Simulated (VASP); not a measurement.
A 63-atom supercell of Ge (diamond) holds Ge vacancy in charge state -1. It is computed twice, with the total moment held at 1 and at 3 μB, each time at fixed atomic positions from a PBE relaxation. Level of theory: HSE06 screened hybrid, VASP's PBE PAW potentials (set 64) (plane waves; VASP). Settings: PREC = Normal, LREAL = Auto, ISYM = 0, NELECT = 253.0, EDIFF = 1E-5, 400 eV cut-off, 1×1×1 Γ-centred mesh, Gaussian smearing of 0.050 eV, potentials Ge.

The cell is charged, with a uniform compensating background. The supercell is sampled at Γ alone, which is coarse: total energies, pressure and levels can be off, energies of defects by several tenths of an eV.

### Question
Which spin state lies lower, and by how much?

### Answer
The state with 1 μB lies lower, by 0.10 eV in this cell at Γ. So small a difference could change with a denser mesh or a larger cell.

The cell is a supercell with a defect, built from Ge (diamond). The cell's shape and the atoms' positions come from PBE, and weren't relaxed further with HSE06.
